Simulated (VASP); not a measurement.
Computed with LDA (Ceperley-Alder, Perdew-Zunger), VASP's LDA PAW potentials (set 64) (plane waves; VASP 6.6.1).

VASP ran on this input.

**INCAR**
```
ALGO = Normal
EDIFF = 1E-8
ENCUT = 400
IBRION = 8
ISIF = 2
ISMEAR = 1
LASPH = .TRUE.
LCHARG = .FALSE.
LEPSILON = .TRUE.
LMAXMIX = 6
LREAL = .FALSE.
LWAVE = .FALSE.
NELM = 100
NSW = 1
PREC = Accurate
SIGMA = 0.2
SYSTEM = Ta2N
```

File POSCAR:
```
Ta2N
1
    2.9240370000     0.0000000000     0.0000000000
   -1.4620180000     2.5322910000     0.0000000000
    0.0000000000     0.0000000000    16.3510660000
N Ta
1 2
Direct
  0.0000000000   0.0000000000   0.5000000000
  0.3333330000   0.6666670000   0.5718930000
  0.6666670000   0.3333330000   0.4281070000
```

KPOINTS:
```
Automatic mesh
0
Gamma
10 10 1
0 0 0
```

POTCAR, in this order: N Ta_pv (LDA.64 set). Program: vasp_std.

Output

OSZICAR:
```
...
RMM:  16    -0.228326984387E+00    0.10952E-07   -0.84827E-08  2273   0.111E-04    0.491E-07
RMM:  17    -0.228326987557E+00   -0.31696E-08    0.60004E-09  2188   0.111E-04    0.364E-07
 Linear response progress:
  Degree of freedom:   2/  4
       N       E                     dE             d eps       ncg     rms          rms(c)
RMM:   1    -0.261423155382E+00   -0.26142E+00    0.28965E-01   983   0.337E+00
RMM:   2    -0.261108236072E+00    0.31492E-03   -0.23612E-02   798   0.820E-01    0.699E-01
RMM:   3    -0.262046505404E+00   -0.93827E-03   -0.33824E-03   793   0.308E-01    0.425E-01
RMM:   4    -0.265761959219E+00   -0.37155E-02   -0.53788E-03   859   0.282E-01    0.186E-01
RMM:   5    -0.263688913349E+00    0.20730E-02   -0.30248E-03   852   0.205E-01    0.227E-02
RMM:   6    -0.263481404207E+00    0.20751E-03   -0.20111E-04   839   0.621E-02    0.104E-02
RMM:   7    -0.263445777539E+00    0.35627E-04   -0.18071E-05   803   0.190E-02    0.251E-03
RMM:   8    -0.263433049638E+00    0.12728E-04    0.10388E-05   838   0.719E-03    0.727E-04
RMM:   9    -0.263435849665E+00   -0.28000E-05   -0.92893E-07   895   0.284E-03    0.533E-04
RMM:  10    -0.263438189932E+00   -0.23403E-05   -0.26934E-06   843   0.114E-03    0.219E-04
RMM:  11    -0.263438884285E+00   -0.69435E-06   -0.12760E-06   930   0.564E-04    0.566E-05
RMM:  12    -0.263438462654E+00    0.42163E-06    0.41512E-07   865   0.231E-04    0.333E-05
RMM:  13    -0.263438491843E+00   -0.29189E-07   -0.63080E-07   867   0.194E-04    0.367E-05
RMM:  14    -0.263438697539E+00   -0.20570E-06    0.44198E-07   851   0.176E-04    0.229E-05
RMM:  15    -0.263438593883E+00    0.10366E-06   -0.20132E-07   936   0.130E-04    0.152E-05
RMM:  16    -0.263438520687E+00    0.73196E-07    0.16513E-07   895   0.134E-04    0.771E-06
RMM:  17    -0.263438545261E+00   -0.24574E-07   -0.15957E-07   938   0.116E-04    0.365E-06
RMM:  18    -0.263438550335E+00   -0.50735E-08    0.21949E-07   954   0.112E-04    0.222E-06
RMM:  19    -0.263438554476E+00   -0.41413E-08   -0.12168E-07   945   0.112E-04    0.719E-07
RMM:  20    -0.263438557112E+00   -0.26358E-08    0.17689E-07   902   0.111E-04    0.631E-07
RMM:  21    -0.263438557536E+00   -0.42373E-09   -0.97070E-08   814   0.110E-04    0.306E-07
 Linear response progress:
  Degree of freedom:   3/  4
       N       E                     dE             d eps       ncg     rms          rms(c)
RMM:   1    -0.125264843123E+00   -0.12526E+00    0.12518E+01  1797   0.276E+01
RMM:   2    -0.154865629651E+00   -0.29601E-01   -0.46863E-02  2754   0.178E+00    0.271E-01
RMM:   3    -0.154382732908E+00    0.48290E-03   -0.90667E-03  2933   0.486E-01    0.155E-01
RMM:   4    -0.153619655357E+00    0.76308E-03   -0.14004E-03  3459   0.213E-01    0.446E-02
RMM:   5    -0.153501517538E+00    0.11814E-03   -0.37516E-04  3652   0.609E-02    0.134E-02
RMM:   6    -0.153496885159E+00    0.46324E-05   -0.29060E-04  3418   0.327E-02    0.545E-03
RMM:   7    -0.153496707530E+00    0.17763E-06   -0.15636E-04  3614   0.158E-02    0.249E-03
RMM:   8    -0.153500442161E+00   -0.37346E-05   -0.10615E-04  3779   0.800E-03    0.127E-03
RMM:   9    -0.153499401932E+00    0.10402E-05   -0.71963E-05  3449   0.420E-03    0.389E-04
RMM:  10    -0.153500363285E+00   -0.96135E-06   -0.50411E-05  3758   0.240E-03    0.190E-04
RMM:  11    -0.153500802225E+00   -0.43894E-06   -0.33525E-05  3938   0.159E-03    0.924E-05
RMM:  12    -0.153500993271E+00   -0.19105E-06   -0.22546E-05  3939   0.116E-03    0.425E-05
RMM:  13    -0.153500930627E+00    0.62644E-07   -0.13301E-05  4376   0.860E-04    0.365E-05
RMM:  14    -0.153500934347E+00   -0.37192E-08   -0.91999E-06  4375   0.667E-04    0.302E-05
RMM:  15    -0.153501028173E+00   -0.93826E-07   -0.63489E-06  4222   0.560E-04    0.202E-05
RMM:  16    -0.153500915629E+00    0.11254E-06   -0.40247E-06  4419   0.459E-04    0.162E-05
RMM:  17    -0.153500938212E+00   -0.22583E-07   -0.27789E-06  4554   0.385E-04    0.760E-06
RMM:  18    -0.153500912128E+00    0.26084E-07   -0.16258E-06  4740   0.334E-04    0.725E-06
RMM:  19    -0.153500925945E+00   -0.13816E-07   -0.11872E-06  4699   0.299E-04    0.253E-06
RMM:  20    -0.153500932549E+00   -0.66043E-08   -0.72977E-07  4754   0.273E-04    0.448E-06
RMM:  21    -0.153500930111E+00    0.24383E-08   -0.57334E-07  4817   0.250E-04    0.248E-06
RMM:  22    -0.153500929018E+00    0.10929E-08   -0.29328E-07  4736   0.234E-04    0.458E-06
RMM:  23    -0.153500930217E+00   -0.11993E-08   -0.29981E-07  4666   0.219E-04    0.575E-06
RMM:  24    -0.153500932266E+00   -0.20487E-08   -0.21047E-07  4718   0.209E-04    0.638E-06
RMM:  25    -0.153500934019E+00   -0.17538E-08   -0.19963E-07  4721   0.202E-04    0.704E-06
RMM:  26    -0.153500935356E+00   -0.13370E-08   -0.16472E-07  4697   0.197E-04    0.769E-06
RMM:  27    -0.153500935850E+00   -0.49364E-09   -0.15719E-07  4700   0.193E-04    0.821E-06
RMM:  28    -0.153500931785E+00    0.40647E-08   -0.13348E-07  4844   0.190E-04    0.964E-06
RMM:  29    -0.153500931081E+00    0.70422E-09   -0.13067E-07  4753   0.187E-04    0.104E-05
RMM:  30    -0.153500930993E+00    0.88057E-10   -0.12276E-07  4794   0.186E-04    0.108E-05
RMM:  31    -0.153500931172E+00   -0.17850E-09   -0.11516E-07  4725   0.184E-04    0.111E-05
 Linear response progress:
  Degree of freedom:   4/  4
       N       E                     dE             d eps       ncg     rms          rms(c)
RMM:   1    -0.235720652372E+00   -0.23572E+00    0.11773E+01   483   0.277E+01
RMM:   2    -0.271320154398E+00   -0.35600E-01   -0.56660E-02   751   0.196E+00    0.588E-01
RMM:   3    -0.271774180051E+00   -0.45403E-03   -0.73168E-03   786   0.397E-01    0.353E-01
RMM:   4    -0.273363802993E+00   -0.15896E-02   -0.61032E-03   860   0.321E-01    0.180E-01
RMM:   5    -0.271844652647E+00    0.15192E-02   -0.21315E-03   831   0.192E-01    0.373E-02
RMM:   6    -0.271593173225E+00    0.25148E-03   -0.33726E-04   837   0.872E-02    0.130E-02
RMM:   7    -0.271596229627E+00   -0.30564E-05   -0.55923E-05   862   0.289E-02    0.587E-03
RMM:   8    -0.271584772532E+00    0.11457E-04   -0.81707E-05   859   0.138E-02    0.205E-03
RMM:   9    -0.271586953630E+00   -0.21811E-05   -0.30548E-05   933   0.641E-03    0.119E-03
RMM:  10    -0.271589608998E+00   -0.26554E-05   -0.23297E-05   886   0.269E-03    0.677E-04
RMM:  11    -0.271592784544E+00   -0.31755E-05   -0.17248E-05   890   0.217E-03    0.256E-04
RMM:  12    -0.271591937416E+00    0.84713E-06   -0.87908E-06   866   0.119E-03    0.870E-05
RMM:  13    -0.271592414088E+00   -0.47667E-06   -0.70135E-06   899   0.853E-04    0.741E-05
RMM:  14    -0.271592270145E+00    0.14394E-06   -0.56110E-06   910   0.629E-04    0.324E-05
RMM:  15    -0.271592413281E+00   -0.14314E-06   -0.32777E-06   963   0.487E-04    0.271E-05
RMM:  16    -0.271592405585E+00    0.76962E-08   -0.22397E-06   935   0.404E-04    0.203E-05
RMM:  17    -0.271592531176E+00   -0.12559E-06   -0.18833E-06   986   0.359E-04    0.169E-05
RMM:  18    -0.271592610602E+00   -0.79426E-07   -0.17862E-06   956   0.330E-04    0.797E-06
RMM:  19    -0.271592638413E+00   -0.27811E-07   -0.71733E-07  1025   0.297E-04    0.639E-06
RMM:  20    -0.271592652313E+00   -0.13900E-07   -0.80503E-07   999   0.273E-04    0.362E-06
RMM:  21    -0.271592660063E+00   -0.77507E-08   -0.63302E-07  1094   0.254E-04    0.477E-06
RMM:  22    -0.271592663196E+00   -0.31330E-08   -0.51037E-07  1094   0.243E-04    0.927E-06
RMM:  23    -0.271592654011E+00    0.91855E-08   -0.47217E-07  1028   0.234E-04    0.130E-05
RMM:  24    -0.271592655148E+00   -0.11372E-08   -0.38643E-07  1027   0.228E-04    0.131E-05
RMM:  25    -0.271592656914E+00   -0.17662E-08   -0.30335E-07  1082   0.224E-04    0.153E-05
RMM:  26    -0.271592668111E+00   -0.11197E-07   -0.22513E-07  1126   0.220E-04    0.137E-05
 Linear response finished
```

OUTCAR:
```
------------------------ aborting loop because EDIFF is reached ----------------------------------------

 HEAD OF MICROSCOPIC STATIC DIELECTRIC TENSOR (INDEPENDENT PARTICLE, excluding Hartree and local field effects)
 ------------------------------------------------------
          25.854760     0.000005     0.000000
           0.000005    25.854774    -0.000000
           0.000000     0.000000    10.869479
 ------------------------------------------------------

 MACROSCOPIC STATIC DIELECTRIC TENSOR (including local field effects in DFT)
 ------------------------------------------------------
          25.606921     0.000005     0.000000
           0.000005    25.606934     0.000000
           0.000000    -0.000000     1.333639
 ------------------------------------------------------

 PIEZOELECTRIC TENSOR (including local field effects)  for field in x, y, z        (e  Angst)
          XX          YY          ZZ          XY          YZ          ZX
  --------------------------------------------------------------------------------
  x     0.00000     0.00000     0.00000     0.00000     0.00000     0.00000
  y     0.00000     0.00000     0.00000     0.00000     0.00000     0.00000
  z     0.00000     0.00000     0.00000     0.00000     0.00000     0.00000

 PIEZOELECTRIC TENSOR (including local field effects)  for field in x, y, z        (C/m^2)
          XX          YY          ZZ          XY          YZ          ZX
  --------------------------------------------------------------------------------
  x     0.00000     0.00000     0.00000     0.00000     0.00000     0.00000
  y     0.00000     0.00000     0.00000     0.00000     0.00000     0.00000
  z     0.00000     0.00000     0.00000     0.00000     0.00000     0.00000

 BORN EFFECTIVE CHARGES (including local field effects) (in |e|, cummulative output)
 ---------------------------------------------------------------------------------
 ion    1
    1     1.91052     0.00000     0.00000
    2     0.00000     1.91052     0.00000
    3     0.00000     0.00000    -0.09432
 ion    2
    1    -0.95526    -0.00000     0.00000
    2    -0.00000    -0.95526     0.00000
    3    -0.00000    -0.00000     0.04716
 ion    3
    1    -0.95526    -0.00000     0.00000
    2    -0.00000    -0.95526     0.00000
    3    -0.00000    -0.00000     0.04716

   1 f  =   20.326207 THz   127.713326 2PiTHz  678.009287 cm-1    84.062400 meV
             X         Y         Z           dx          dy          dz
      0.000000  0.000000  8.175533     0.000000    0.000000   -0.981235
     -0.000001  1.688195  9.351060     0.000000    0.000000    0.136343
      1.462020  0.844096  7.000006     0.000000    0.000000    0.136343

   2 f  =   18.552318 THz   116.567654 2PiTHz  618.838730 cm-1    76.726189 meV
             X         Y         Z           dx          dy          dz
      0.000000  0.000000  8.175533     0.307038    0.931877    0.000000
     -0.000001  1.688195  9.351060    -0.042754   -0.129762   -0.000000
      1.462020  0.844096  7.000006    -0.042754   -0.129762    0.000000

   3 f  =   18.552312 THz   116.567616 2PiTHz  618.838525 cm-1    76.726164 meV
             X         Y         Z           dx          dy          dz
      0.000000  0.000000  8.175533     0.931877   -0.307038   -0.000000
     -0.000001  1.688195  9.351060    -0.129762    0.042754   -0.000000
      1.462020  0.844096  7.000006    -0.129762    0.042754    0.000000

   4 f  =    5.562790 THz    34.952041 2PiTHz  185.554706 cm-1    23.005841 meV
             X         Y         Z           dx          dy          dz
      0.000000  0.000000  8.175533     0.000000    0.000000    0.000000
     -0.000001  1.688195  9.351060     0.000000    0.000000    0.707107
      1.462020  0.844096  7.000006    -0.000000    0.000000   -0.707107

   5 f  =    3.664196 THz    23.022824 2PiTHz  122.224428 cm-1    15.153891 meV
             X         Y         Z           dx          dy          dz
      0.000000  0.000000  8.175533    -0.000000    0.000000    0.000000
     -0.000001  1.688195  9.351060     0.221278    0.671592    0.000000
      1.462020  0.844096  7.000006    -0.221278   -0.671592    0.000000

   6 f  =    3.664195 THz    23.022816 2PiTHz  122.224387 cm-1    15.153886 meV
             X         Y         Z           dx          dy          dz
      0.000000  0.000000  8.175533     0.000000    0.000000   -0.000000
     -0.000001  1.688195  9.351060    -0.671592    0.221278    0.000000
      1.462020  0.844096  7.000006     0.671592   -0.221278    0.000000

   7 f/i=    0.003668 THz     0.023048 2PiTHz    0.122360 cm-1     0.015171 meV
             X         Y         Z           dx          dy          dz
      0.000000  0.000000  8.175533     0.000000    0.000000   -0.192817
     -0.000001  1.688195  9.351060    -0.000000    0.000000   -0.693838
      1.462020  0.844096  7.000006     0.000000   -0.000000   -0.693838

   8 f/i=    0.004188 THz     0.026313 2PiTHz    0.139692 cm-1     0.017320 meV
             X         Y         Z           dx          dy          dz
      0.000000  0.000000  8.175533    -0.183480    0.060561    0.000000
     -0.000001  1.688195  9.351060    -0.658822    0.217457   -0.000000
      1.462020  0.844096  7.000006    -0.658822    0.217457    0.000000

   9 f/i=    0.004188 THz     0.026313 2PiTHz    0.139692 cm-1     0.017320 meV
             X         Y         Z           dx          dy          dz
      0.000000  0.000000  8.175533    -0.060561   -0.183480    0.000000
     -0.000001  1.688195  9.351060    -0.217457   -0.658822   -0.000000
      1.462020  0.844096  7.000006    -0.217457   -0.658822    0.000000

 MACROSCOPIC STATIC DIELECTRIC TENSOR IONIC CONTRIBUTION
 ------------------------------------------------------
           0.287177     0.000000    -0.000000
           0.000000     0.287177     0.000000
          -0.000000     0.000000     0.000584
 ------------------------------------------------------

 ELASTIC MODULI CONTR FROM IONIC RELAXATION (kBar)
 Direction    XX          YY          ZZ          XY          YZ          ZX
 --------------------------------------------------------------------------------
 XX        -798.6504   -687.8424   -752.9945     -0.0002    102.0238      0.0001
...
```
(Selected blocks of OUTCAR.)

At this cut-off the stress carries a Pulay error, which pulls relaxed volumes low. The cell holds a wide vacuum, so values per volume refer to the whole cell. The sheet is a metal in this run, so the in-plane dielectric constants and Born charges, which the linear response works out as for an insulator, have no physical meaning.

The cell is a hypothetical sheet with vacuum, built from a generated structure and not relaxed: forces of 1.22 eV/Å along z remain on the Ta atoms, so the frequencies are those of this geometry and not of the sheet at equilibrium.
